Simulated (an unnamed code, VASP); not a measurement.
# Zn2SeS: VASP beside the unnamed code, part 2 of 2

Aim: how closely do two programs agree when they are given the same cell, functional and k mesh? The cell is generated by rule, not measured, and may not be a known phase. The cell is taken from a series of runs on this material, whose earlier steps may have relaxed, scaled, displaced or heated it; both programs get it as it stands.

VASP 6.6.1 and the unnamed code.

So far: The starting structure; VASP: relaxation of cell and atoms, PBEsol, pair 1.

The structure was built from a prototype and need not be the compound's stable phase.

## (3) the unnamed code: relaxation of cell and atoms, PBEsol, pair 1

Level of this step: the unnamed code beside VASP: Kohn-Sham DFT, plane waves, PBEsol (unnamed code).

The unnamed code runs on its default PAW (the set named soft_2) files.

The same cell, functional, mesh and smearing now go to the unnamed code, which takes its cutoff from its data sets.

File input.yaml:

```yaml
crystal:
  lattice:
    - [3.8796800213, 0.0, 0.0]
    - [-1.9398400106, 3.359901457, 0.0]
    - [0.0, 0.0, 12.7434049531]
  atoms:
    - { symbol: S, position: [0.3333333333, 0.6666666667, 0.1934151655] }
    - { symbol: S, position: [0.6666666667, 0.3333333333, 0.4327752893] }
    - { symbol: Se, position: [0.3333333333, 0.6666666667, 0.6810213328] }
    - { symbol: Se, position: [0.6666666667, 0.3333333333, 0.9416468064] }
    - { symbol: Zn, position: [0.3333333333, 0.6666666667, 0.0112680622] }
    - { symbol: Zn, position: [0.6666666667, 0.3333333333, 0.2499983118] }
    - { symbol: Zn, position: [0.3333333333, 0.6666666667, 0.48933534] }
    - { symbol: Zn, position: [0.6666666667, 0.3333333333, 0.7505396921] }
kpoints:
  mp_grid: { grid: [9, 9, 2] }
hamiltonian:
  xc: pbesol
scf:
  occupations: { method: gaussian, width: 0.02 }
output:
  forces: true
  stress: true
  eigenvalues: true
relax:
  adjacent_minimum: "off"
  f_tol: 0.005
  max_steps: 80
  cell: { stress_tol: 0.05 }
```

The run is started by

```
$ dft run input.yaml --threads 8 --pin off --max-ram 14336MiB --backend cpu --events-out ev --progress --plain --runs-dir out
```

Numbers of over 12 decimals in the logs are rounded to 6 here.

The program printed:

```text
Engine: dft, aarch64-unknown-linux-gnu
Pseudopotentials: kind: paw
Pseudopotential: S, paw, valence charge 6, recommended cutoff 420 eV (normal), S.paw
Pseudopotential: Se, paw, valence charge 16, recommended cutoff 420 eV (normal), Se.paw
Pseudopotential: Zn, paw, valence charge 12, recommended cutoff 420 eV (normal), Zn.paw
Functional definition: PBEsol
  exchange = pbesol_x
  correlation = pbesol_c
Crystal: 8 atoms, lattice volume = 166.115 Å³
Basis set: ecut = 420 eV, 3271 PW (Γ), exchange–correlation on 54×54×180 points (8 copies of the dense FFT grid, shifted against one another)
Bands: 56, of which v1, the nominal top of the filled ones, is band 46 counted from 1 (45 counted from 0)
Symmetry: 6 space group operations
Space group: P3m1 (ITA 156), of the structure as read, at distance tolerance 5.5e-5 Å
k-points: 24 of 162 (time reversal used)
Non-local potential: S, projectors of the file, l = 0: 2, l = 1: 2, l = 2: 2
Non-local potential: Se, projectors of the file, l = 0: 2, l = 1: 2, l = 2: 3, l = 3: 1
Non-local potential: Zn, projectors of the file, l = 0: 2, l = 1: 2, l = 2: 3, l = 3: 1
PAW form: soft (Blöchl's): semilocal exchange-correlation on the pseudo side does not see the compensation charge
PAW frozen core: S, regenerated for the run's functional, and the local potential with it (the file was generated under x = pbe(κ = 0.804, μ = 0.219515), c = pbe(β = 0.066725))
PAW frozen core: Se, regenerated for the run's functional, and the local potential with it (the file was generated under x = pbe(κ = 0.804, μ = 0.219515), c = pbe(β = 0.066725))
PAW frozen core: Zn, regenerated for the run's functional, and the local potential with it (the file was generated under x = pbe(κ = 0.804, μ = 0.219515), c = pbe(β = 0.066725))
PAW one-centre angular grid: S, 110 points (default); XC on 64 Gauss nodes
PAW one-centre angular grid: Se, 590 points (default); XC on 64 Gauss nodes
PAW one-centre angular grid: Zn, 590 points (default); XC on 64 Gauss nodes
Initial density: superposition of atomic densities (neutral atoms: chi_scale 0, normalization atom), corrected by the library's trained network
Initial wavefunctions: pseudopotential atomic-orbital guess
Functional: x = pbesol(κ = 0.804, μ = 0.123457), c = pbesol(β = 0.046)
SCF iter   1: F=—  HF=-25747.681327 eV  |F-HF|=—  |Δ(HF+E_count)|=         —  Δρ=4.62e-3  dr2=4.02e-2  ethr=1.77e-3  ⟨swp⟩=7.5  Hψ=5784  notcnv=0
preconditioner: auto → Resta (q_TF=auto, 2.472 Å⁻¹)  ε∞=6.1  [insulator: Δε(μ)=1.422 eV  Ē_g=10.867 eV  σ=0.020 eV  W_gap=1.00  n_scr=52 (ndim 8)  ℏωp=24.4 eV  f_vac=0.067  D(μ)=0.00/eV (n_scr^D=0)  ε∞_Penn≈6.1]
SCF iter   2: F=—  HF=-25747.670144 eV  |F-HF|=—  |Δ(HF+E_count)|=   1.12e-2  Δρ=1.67e-3  dr2=8.66e-3  ethr=4.37e-5  ⟨swp⟩=2.0  Hψ=2456  notcnv=0  defer=116
SCF iter   3: F=—  HF=-25747.668549 eV  |F-HF|=—  |Δ(HF+E_count)|=   1.59e-3  Δρ=1.31e-3  dr2=2.17e-3  ethr=9.41e-6  ⟨swp⟩=2.0  Hψ=2184  notcnv=0  defer=116
SCF iter   4: F=—  HF=-25747.667861 eV  |F-HF|=—  |Δ(HF+E_count)|=   6.88e-4  Δρ=3.61e-4  dr2=2.52e-4  ethr=2.36e-6  ⟨swp⟩=2.0  Hψ=2006  notcnv=0  defer=116
SCF iter   5: F=—  HF=-25747.667948 eV  |F-HF|=—  |Δ(HF+E_count)|=   8.70e-5  Δρ=1.03e-4  dr2=2.77e-5  ethr=2.74e-7  ⟨swp⟩=2.8  Hψ=2014  notcnv=0  defer=116
SCF iter   6: F=—  HF=-25747.667959 eV  |F-HF|=—  |Δ(HF+E_count)|=   1.06e-5  Δρ=4.08e-5  dr2=2.77e-6  ethr=3.01e-8  ⟨swp⟩=2.0  Hψ=2092  notcnv=0  defer=116
SCF iter   7: F=—  HF=-25747.667963 eV  |F-HF|=—  |Δ(HF+E_count)|=   4.06e-6  Δρ=2.42e-5  dr2=7.24e-7  ethr=3.01e-9  ⟨swp⟩=2.0  Hψ=2212  notcnv=0  defer=116
SCF iter   8: F=—  HF=-25747.667963 eV  |F-HF|=—  |Δ(HF+E_count)|=   6.43e-8  Δρ=1.17e-5  dr2=1.67e-7  ethr=7.87e-10  ⟨swp⟩=2.0  Hψ=2009  notcnv=0  defer=116
SCF iter   9: F=-25747.667963 eV  HF=-25747.667963 eV  |F-HF|=1.99e-8  |Δ(HF+E_count)|=   1.25e-7  Δρ=3.53e-6  dr2=2.16e-8  ethr=1.09e-10  ⟨swp⟩=10.0  Hψ=6200  notcnv=0
SCF 1 converged in 9 iterations: F = -25747.667963 eV  dr2 = 2.16e-8
  greatest PAW one-centre occupation: 1.000 electrons in one spin orbital (limit 2), on the Se atom at site 2 (counted from 0), in its partial waves of l = 2
relax step   1: F+E_penalty+E_count = -25747.66796271 eV  Δ(F+E_penalty+E_count) = +0.000e0 eV  max|allowed force component| = 3.413e-2 eV/Å  Δτ_max = 0.0000 Å  P = -0.008 GPa  Ω = 166.115 Å³  (9 SCF iters, dr2 threshold 1.00e-7 eV, accepted)
[...]
relax step   2: F+E_penalty+E_count = -25747.66813908 eV  Δ(F+E_penalty+E_count) = -1.764e-4 eV  max|allowed force component| = 1.238e-2 eV/Å  Δτ_max = 0.0033 Å  P = -0.001 GPa  Ω = 166.101 Å³  energy of the carried Pulay correction = +5.063e-6 eV  (5 SCF iters, dr2 threshold 7.28e-8 eV, accepted)
[...]
relax step   3: F+E_penalty+E_count = -25747.66815171 eV  Δ(F+E_penalty+E_count) = -1.263e-5 eV  max|allowed force component| = 2.804e-3 eV/Å  Δτ_max = 0.0008 Å  P = -0.000 GPa  Ω = 166.099 Å³  energy of the carried Pulay correction = +5.531e-6 eV  (5 SCF iters, dr2 threshold 9.58e-9 eV, accepted)
[...]
relax step   4: F+E_penalty+E_count = -25747.66813804 eV  Δ(F+E_penalty+E_count) = +1.367e-5 eV  max|allowed force component| = 2.811e-3 eV/Å  Δτ_max = 0.0000 Å  P = -0.000 GPa  Ω = 166.099 Å³  stress off target by 4.73e-3 GPa  SCF on the basis re-selected at this cell (its energy is not comparable with the rows above)  (6 SCF iters)
basis re-selected at this cell: Δ(F+E_penalty+E_count) = +1.367e-5 eV, ΔP = +0.000 GPa vs the last step (what re-selecting the basis moved, of the pressure what is left beyond the Pulay correction that the steps carried, after the strain that the cell walked since its last selection, with what the two solves' SCF thresholds leave and, on support functions, any second-order correction that the steps lacked; it is no m [...]
SCF converged after 6 iterations
Free energy (F): -25747.668138 eV
Harris-Foulkes:  -25747.668138 eV  (|F-HF|=1.09e-10)
Internal energy: -25747.668138 eV  (E = F + TS)
E sigma→0 (E₀):  -25747.668138 eV
Fermi energy:    7.471790 eV
--- Per-component energies (eV) ---
  E_band       = -747.117898
  E_kinetic    = 978.031484
  E_local      = -13987.349963  (includes V_loc(G=0)·N_el)
  E_nonlocal   = 1333.063269
  E_hartree    = 6334.965545
  E_xc         = -942.514248
  E_vxc        = -582.232986  (∫ρ·V_xc dr)
  E_paw        = -12067.675993  (= ΣΔE_a)
  E_vpaw       = -1158.558375  (= ΣTr[D̂ρ^β])
  E_aug_tail   = -0.002563  (compensation charges beyond the density's cutoff)
  E_ewald      = -7401.515889
  E_core_change = 5.330219  (= ΣΔE_core)
  E_smearing   = -0.000000  (= −TS)
  E_closure    = 0.000000  (closes the sum)
  Σ components = -25747.668138   (vs F -25747.668138, Δ=0.00e0)
--- Forces (eV/Å), atoms counted from 1 ---
  atom   1  S      0.00000000    -0.00000000    -0.00215869
  atom   2  S     -0.00000000     0.00000000    -0.00036761
  atom   3  Se     0.00000000    -0.00000000    -0.00011772
  atom   4  Se    -0.00000000     0.00000000    -0.00048875
  atom   5  Zn     0.00000000    -0.00000000     0.00281090
  atom   6  Zn     0.00000000     0.00000000     0.00088590
  atom   7  Zn     0.00000000    -0.00000000    -0.00091113
  atom   8  Zn    -0.00000000     0.00000000     0.00034650
  max |Σ_I F_I| component: 5.89e-7 eV/Å
--- Stress (GPa, compression-positive) ---
        0.001934       0.000000      -0.000000
        0.000000       0.001934       0.000000
       -0.000000       0.000000      -0.004729
  P = ⅓ Tr σ = -0.0003 GPa (-0.003 kbar)
--- Band table (eV; the first three rows and the last of 24) ---
  k-point 0: bands = [... 42 lower, 6.2864, 6.3945, 6.7530, 6.7530, 8.1904, 9.0231, 9.6903, 9.8062, ... 6 higher]
  k-point 1: bands = [... 42 lower, 6.3492, 6.3492, 6.7235, 6.7235, 9.0070, 9.0974, 9.3800, 9.6280, ... 6 higher]
  k-point 2: bands = [... 42 lower, 5.8949, 6.0998, 6.2947, 6.6194, 8.9276, 9.6052, 10.2890, 10.4464, ... 6 higher]
  k-point 23: bands = [... 42 lower, 4.4434, 4.4683, 4.7338, 4.7632, 10.9163, 11.1119, 11.1972, 11.2362, ... 6 higher]
--- Relaxed structure (3 steps of the walk, 3 accepted, 1 SCFs on fresh bases) ---
  F+E_penalty+E_count = -25747.66813804 eV   max|allowed force component| = 2.811e-3 eV/Å   (the final SCF, on the basis selected at the relaxed cell)
  cell:  # Å, volume = 166.0993 Å³
    - [3.878849, -2.8861386779007636e-11, 0]
    - [-1.939424, 3.359182, 0]
    - [1.4955412065767657e-19, 0, 12.747690]
  atoms:
    - { symbol: S, position: [0.333333, 0.666667, 0.193121] }
    - { symbol: S, position: [0.666667, 0.333333, 0.432971] }
    - { symbol: Se, position: [0.333333, 0.666667, 0.681269] }
    - { symbol: Se, position: [0.666667, 0.333333, 0.941354] }
    - { symbol: Zn, position: [0.333333, 0.666667, 0.011170] }
    - { symbol: Zn, position: [0.666667, 0.333333, 0.250160] }
    - { symbol: Zn, position: [0.333333, 0.666667, 0.489454] }
    - { symbol: Zn, position: [0.666667, 0.333333, 0.750502] }
```

It took 11 s on 8 threads of Arm Neoverse V2, shared host; peak memory 0.8 GiB.

## (4) Differences

Known differences besides the potentials themselves: the data sets hold 92 valence electrons in the unnamed code (on its default PAW (the set named soft_2) files) and 72 in VASP; the cutoff is 420 eV in the unnamed code and 500 eV in VASP; the unnamed code makes its cores anew for this functional, VASP keeps those of its PBE data sets; the unnamed code adds a Pulay correction to the stress that steers its cell, VASP none. Total energies have different zeros and are not compared.

Compared:

```csv
quantity,unnamed code,VASP,difference
volume (Å³),166.10,166.66,-0.33 %
"edge a after relaxation, in the typed setting (Å)",3.879,3.883,-0.11 %
"edge c after relaxation, in the typed setting (Å)",12.748,12.762,-0.11 %
```

## (5) the unnamed code: relaxation of cell and atoms, PBEsol, pair 2

The relaxed volume is the usual yardstick between codes: in a stiff, nearly cubic crystal its relative difference is about their pressure difference at one cell divided by the bulk modulus.

The cell is taken from a series of runs on this material, whose earlier steps may have relaxed, scaled, displaced or heated it; both programs get it as it stands.

File input.yaml:

```yaml
crystal:
  lattice:
    - [3.8788489674, 0.0, 0.0]
    - [-1.9394244837, 3.3591817433, 0.0]
    - [0.0, 0.0, 12.7476901324]
  atoms:
    - { symbol: S, position: [0.3333333333, 0.6666666667, 0.1931209656] }
    - { symbol: S, position: [0.6666666667, 0.3333333333, 0.4329705619] }
    - { symbol: Se, position: [0.3333333333, 0.6666666667, 0.6812687276] }
    - { symbol: Se, position: [0.6666666667, 0.3333333333, 0.9413541807] }
    - { symbol: Zn, position: [0.3333333333, 0.6666666667, 0.0111695344] }
    - { symbol: Zn, position: [0.6666666667, 0.3333333333, 0.2501603722] }
    - { symbol: Zn, position: [0.3333333333, 0.6666666667, 0.4894535825] }
    - { symbol: Zn, position: [0.6666666667, 0.3333333333, 0.7505020752] }
kpoints:
  mp_grid: { grid: [9, 9, 2] }
hamiltonian:
  xc: pbesol
scf:
  occupations: { method: fixed }
output:
  forces: true
  stress: true
  eigenvalues: true
relax:
  adjacent_minimum: "off"
  f_tol: 0.001
  max_steps: 60
  cell: { stress_tol: 0.01 }
```

The program printed:

```text
[...]
Crystal: 8 atoms, lattice volume = 166.099 Å³
Basis set: ecut = 420 eV, 3283 PW (Γ), exchange–correlation on 54×54×180 points (8 copies of the dense FFT grid, shifted against one another)
Bands: 56, of which v1, the nominal top of the filled ones, is band 46 counted from 1 (45 counted from 0)
Symmetry: 6 space group operations
[...]
k-points: 24 of 162 (time reversal used)
[...]
atoms:
    - { symbol: S, position: [0.333333, 0.666667, 0.193117] }
    - { symbol: S, position: [0.666667, 0.333333, 0.432965] }
    - { symbol: Se, position: [0.333333, 0.666667, 0.681263] }
    - { symbol: Se, position: [0.666667, 0.333333, 0.941359] }
    - { symbol: Zn, position: [0.333333, 0.666667, 0.011192] }
    - { symbol: Zn, position: [0.666667, 0.333333, 0.250163] }
    - { symbol: Zn, position: [0.333333, 0.666667, 0.489438] }
    - { symbol: Zn, position: [0.666667, 0.333333, 0.750505] }
[key lines of the parts left out:]
SCF converged after 7 iterations
Free energy (F): -25747.668139 eV
Fermi energy:    6.753450 eV
P = ⅓ Tr σ = -0.0001 GPa (-0.001 kbar)
```

Wall time 11 s (8 threads of Arm Neoverse V2, shared host); peak memory 0.8 GiB.

## (6) VASP: relaxation of cell and atoms, PBEsol, pair 2

The same cell, functional and mesh now go to VASP, with its own data sets.

File INCAR:

```
SYSTEM = Zn2SeS
PREC = Accurate
ENCUT = 500
EDIFF = 1E-07
NELM = 120
ISMEAR = 0
SIGMA = 0.01
LREAL = .FALSE.
ALGO = Normal
GGA = PS
NBANDS = 44
LORBIT = 11
LWAVE = .FALSE.
LCHARG = .FALSE.
ISIF = 3
IBRION = 2
NSW = 80
EDIFFG = -0.005
LASPH = .TRUE.
GGA_COMPAT = .FALSE.
NELMIN = 4
EFERMI = MIDGAP
KPAR = 2
```

File POSCAR:

```
Zn2SeS
1.0
    3.8788490000      0.0000000000      0.0000000000
   -1.9394240000      3.3591820000      0.0000000000
    0.0000000000      0.0000000000     12.7476900000
S Se Zn
2 2 4
Direct
    0.3333331482      0.6666664682      0.1931209498
    0.6666664452      0.3333332341      0.4329706009
    0.3333331482      0.6666664682      0.6812687632
    0.6666664452      0.3333332341      0.9413541591
    0.3333331482      0.6666664682      0.0111695531
    0.6666664452      0.3333332341      0.2501603820
    0.3333331482      0.6666664682      0.4894536187
    0.6666664452      0.3333332341      0.7505020910
```

File KPOINTS:

```
Automatic mesh
0
Gamma
9 9 2
0 0 0
```

PAW data sets: S, Se and Zn (PBE family, release 64).

The run is started by

```
$ mpirun -np 2 vasp_std
```

The program printed:

```text
[banner, memory and clock lines left out]
running    2 mpi-ranks, on    1 nodes
[...]
[... a notice as in an earlier step ...]

 LDA part: xc-table for (Slater+PW92), standard interpolation
 POSCAR, INCAR and KPOINTS ok, starting setup
[...]
entering main loop
       N       E                     dE             d eps       ncg     rms          rms(c)
DAV:   1     0.567300681441E+03    0.56730E+03   -0.32481E+04  2112   0.189E+03
DAV:   2     0.447656337131E+02   -0.52254E+03   -0.50642E+03  2120   0.431E+02
DAV:   3    -0.267372242358E+02   -0.71503E+02   -0.70377E+02  2352   0.150E+02
DAV:   4    -0.299941871115E+02   -0.32570E+01   -0.32447E+01  2548   0.315E+01
[...]
DAV:  16    -0.285998193476E+02   -0.26165E-06   -0.54588E-06  2908   0.365E-02    0.636E-03
DAV:  17    -0.285998194707E+02   -0.12308E-06   -0.22711E-06  2636   0.143E-02    0.209E-03
DAV:  18    -0.285998195437E+02   -0.72973E-07   -0.34083E-07  1924   0.520E-03
   1 F= -.28599820E+02 E0= -.28599820E+02  d E =-.285998E+02
[...]
DAV:   8    -0.286001730068E+02   -0.64625E-06   -0.12761E-06  2628   0.138E-02    0.278E-03
DAV:   9    -0.286001730042E+02    0.26030E-08   -0.18385E-07  1240   0.782E-03
   2 F= -.28600173E+02 E0= -.28600173E+02  d E =-.353461E-03
 trial-energy change:   -0.000353  1 .order   -0.000347   -0.001108    0.000414
 step:   0.7330(harm=  0.7278)  dis= 0.00030  next Energy=   -28.600228 (dE=-0.409E-03)
[...]
N       E                     dE             d eps       ncg     rms          rms(c)
DAV:   1    -0.286012829518E+02   -0.11099E-02   -0.15315E-02  2652   0.161E+00    0.238E-01
DAV:   2    -0.286003597845E+02    0.92317E-03   -0.37696E-03  2480   0.106E+00    0.887E-02
DAV:   3    -0.286002582038E+02    0.10158E-03   -0.16110E-04  2204   0.725E-02    0.458E-02
DAV:   4    -0.286002286547E+02    0.29549E-04   -0.21394E-05  2512   0.405E-02    0.211E-02
DAV:   5    -0.286002244624E+02    0.41923E-05   -0.38180E-06  3100   0.408E-02    0.370E-03
DAV:   6    -0.286002246651E+02   -0.20273E-06   -0.32492E-06  2300   0.202E-02    0.176E-03
DAV:   7    -0.286002246029E+02    0.62202E-07   -0.28049E-07  1632   0.578E-03
   3 F= -.28600225E+02 E0= -.28600225E+02  d E =-.405059E-03
[...]
reached required accuracy - stopping structural energy minimisation
```

From OUTCAR (step 6):

```text
  Total       -0.0016477     -0.0016477     -0.0048904     -0.0000000     -0.0000000     -0.0000000
  in kB       -0.0158413     -0.0158413     -0.0470182     -0.0000000     -0.0000000     -0.0000000
  external PRESSURE =      -0.0262336 kB  Pullay stress =       0.0000000 kB

 POSITION                                       TOTAL-FORCE (eV/Angst)
 -----------------------------------------------------------------------------------
      0.00000      2.24191      2.46450         0.000000     -0.000000     -0.000171
      1.94155      1.12096      5.52530         0.000000     -0.000000     -0.003171
      0.00000      2.24191      8.69375         0.000000     -0.000000     -0.000659
      1.94155      1.12096     12.01287        -0.000000      0.000000      0.002898
      0.00000      2.24191      0.14284        -0.000000      0.000000      0.003538
      1.94155      1.12096      3.19242        -0.000000     -0.000000      0.002938
      0.00000      2.24191      6.24597        -0.000000     -0.000000     -0.002838
      1.94155      1.12096      9.57755        -0.000000     -0.000000     -0.002536
 -----------------------------------------------------------------------------------
    total drift:                                0.001191      0.001191     -0.001667

  FREE ENERGIE OF THE ION-ELECTRON SYSTEM (eV)
  ---------------------------------------------------
  free  energy   TOTEN  =       -28.6002246029 eV

  energy  without entropy=      -28.6002246029  energy(sigma->0) =      -28.60022460

[... 2 parts as in an earlier step ...]

[... 2 further parts left out ...]
[key lines of the parts left out:]
E-fermi :   2.8670
```

## (7) Comparison

What differs besides the data sets and the points named for the pairs above, as far as they apply: fixed occupations in the unnamed code, narrow Gaussian smearing in VASP; the data sets hold 92 valence electrons in the unnamed code (on its default PAW (the set named soft_2) files) and 72 in VASP. Total energies have different zeros and are not compared.

The two programs side by side:

| quantity | unnamed code | VASP | difference |
| --- | --- | --- | --- |
| volume (Å³) | 166.10 | 166.64 | -0.33 % |
| edge a after relaxation, in the typed setting (Å) | 3.879 | 3.883 | -0.11 % |
| edge c after relaxation, in the typed setting (Å) | 12.748 | 12.761 | -0.11 % |

## (8) Summary of results

```yaml
difference_in_volume_relaxation_of_cell_and_atoms_pbesol_pair_1: -0.33 %
difference_in_volume_relaxation_of_cell_and_atoms_pbesol_pair_2: -0.33 %
```

The difference in volume is -0.33 % (relaxation of cell and atoms, PBEsol, pair 1), within the 1.2 % picked in this series as the mark of a large difference, as far as the stopping tolerances let one tell. The data sets hold unlike numbers of valence electrons (92 in the unnamed code and 72 in VASP), so part of the differences may come from the potentials. 1 further pair of this series is not shown here. Such differences can come from data sets, numerical settings and the points named under the comparisons, not from the functional's error against experiment.

[Lines on the potential files, build, host, timing and source positions are cut from VASP's logs without a mark.]

[Logs are printed without paths, hosts, clocks, repeated set-up lines and the standing remarks that a program may print on its own settings, such as how far it seeks lower states.]

[Hosts, paths, dates, database ids (printed as entryN), source tags and the programs' standing remarks are cut or masked in the printed files.]

[VASP runs that did not converge can be left out without a line of their own.]
